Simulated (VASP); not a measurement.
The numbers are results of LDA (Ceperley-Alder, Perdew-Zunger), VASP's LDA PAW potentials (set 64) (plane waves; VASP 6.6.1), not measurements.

VASP ran on this input.

### INCAR
```
SYSTEM  =  Ni3Al
PREC  =  Accurate; ENCUT  =  400; LREAL  =  F
LASPH  =  T; ICHARG  =  11
EDIFF  =  1E-7; NELM  =  100; ALGO  =  Normal
LMAXMIX  =  4
ISMEAR  =  0; SIGMA  =  0.05
MAGMOM  =  -0.0 3*0.2
ISPIN  =  2
LWAVE  =  F; LCHARG  =  F; LORBIT  =  11
```

POSCAR:
```
Ni3Al
3.4794190
  0.9999999449   0.0000000000   0.0000000000
  0.0000000000   0.9999999449   0.0000000000
  0.0000000000   0.0000000000   0.9999999449
Al Ni
1 3
Direct
  0.0000000000   0.0000000000   0.0000000000
  0.0000000000   0.5000000000   0.5000000000
  0.5000000000   0.0000000000   0.5000000000
  0.5000000000   0.5000000000   0.0000000000
```

KPOINTS:
```
k-points along high-symmetry lines
15
Line-mode
Reciprocal
  0.000000   0.000000   0.000000 ! GAMMA
  0.000000   0.500000   0.000000 ! X

  0.000000   0.500000   0.000000 ! X
  0.500000   0.500000   0.000000 ! M

  0.500000   0.500000   0.000000 ! M
  0.000000   0.000000   0.000000 ! GAMMA

  0.000000   0.000000   0.000000 ! GAMMA
  0.500000   0.500000   0.500000 ! R

  0.500000   0.500000   0.500000 ! R
  0.000000   0.500000   0.000000 ! X

  0.500000   0.500000   0.500000 ! R
  0.500000   0.500000   0.000000 ! M
```

POTCAR, in this order: Al Ni (LDA.64 set). Program: vasp_std. Read from the step before: CHGCAR.

The resulting files:

### OSZICAR
```
       N       E                     dE             d eps       ncg     rms          rms(c)
DAV:   1     0.165634186699E+03    0.16563E+03   -0.12711E+04  7248   0.181E+03
DAV:   2    -0.164342563052E+02   -0.18207E+03   -0.17623E+03  7220   0.343E+02
DAV:   3    -0.243308063485E+02   -0.78966E+01   -0.74317E+01  7692   0.970E+01
DAV:   4    -0.244956702313E+02   -0.16486E+00   -0.16145E+00  8644   0.121E+01
DAV:   5    -0.245003366154E+02   -0.46664E-02   -0.46652E-02  9120   0.183E+00
DAV:   6    -0.245005628377E+02   -0.22622E-03   -0.22622E-03 10308   0.356E-01
DAV:   7    -0.245005670233E+02   -0.41856E-05   -0.41839E-05  9240   0.372E-02
DAV:   8    -0.245005670939E+02   -0.70635E-07   -0.71286E-07  5976   0.373E-03
   1 F= -.24500567E+02 E0= -.24497804E+02  d E =-.552604E-02  mag=     0.0003
```

### OUTCAR
```



 magnetization (x)

# of ion       s       p       d       tot
------------------------------------------
    1       -0.000  -0.000   0.000  -0.000
    2       -0.000  -0.000   0.000   0.000
    3       -0.000  -0.000   0.000   0.000
    4       -0.000  -0.000   0.000   0.000
--------------------------------------------------
tot         -0.000  -0.000   0.000   0.000
```
(Selected blocks of OUTCAR.)

OUTCAR:
```
 val. band max:       10.2271245694   @ k =   0.0714   0.5000   0.0714

 cond. band min:      10.2453207085   @ k =   0.1071   0.1071   0.1071



 spin component 1

 k-point     1 :       0.0000    0.0000    0.0000
  band No.  band energies     occupation
      1      -0.2234      1.00000
      2       5.5188      1.00000
      3       6.2618      1.00000
      4       6.2618      1.00000
      5       6.6816      1.00000
      6       6.6816      1.00000
      7       6.6816      1.00000
      8       8.7850      1.00000
      9       8.7850      1.00000
     10       8.7850      1.00000
     11       9.6943      1.00000
     12       9.6943      1.00000
     13      10.0643      1.00000
     14      10.3246      0.00489
     15      10.3246      0.00489
     16      10.3246      0.00489
     17      11.0660      0.00000
     18      11.0660      0.00000
     19      11.0660      0.00000
     20      17.2065      0.00000

 k-point     2 :       0.0000    0.0357    0.0000
  band No.  band energies     occupation
      1      -0.2070      1.00000
      2       5.5248      1.00000
      3       6.2525      1.00000
      4       6.2727      1.00000
      5       6.6844      1.00000
      6       6.6844      1.00000
      7       6.6857      1.00000
      8       8.7753      1.00000
      9       8.7753      1.00000
     10       8.7804      1.00000
     11       9.6843      1.00000
     12       9.6946      1.00000
     13      10.0578      1.00000
     14      10.2591      0.23200
     15      10.2591      0.23199
     16      10.3246      0.00489
     17      10.9962      0.00000
     18      11.1525      0.00000
     19      11.1525      0.00000
     20      17.2118      0.00000

 k-point     3 :       0.0000    0.0714    0.0000
  band No.  band energies     occupation
      1      -0.1578      1.00000
      2       5.5419      1.00000
      3       6.2239      1.00000
      4       6.3050      1.00000
...
```

The density is held fixed in this step, so its total energy and stress have no physical meaning.

The compound is Ni3Al in the L1_2 structure. It was relaxed first, which changed the volume by -7 %. It is a metal: the "val. band max" and "cond. band min" above are only the sampled levels nearest this run's Fermi level on either side, not the edges of a gap. That Fermi level and the occupations come from filling the k-points on the path alone, so the metal's true Fermi level has to be taken from the self-consistent run on a regular mesh. The run has practically no moment, while real Ni3Al is a weak ferromagnet at low temperature.
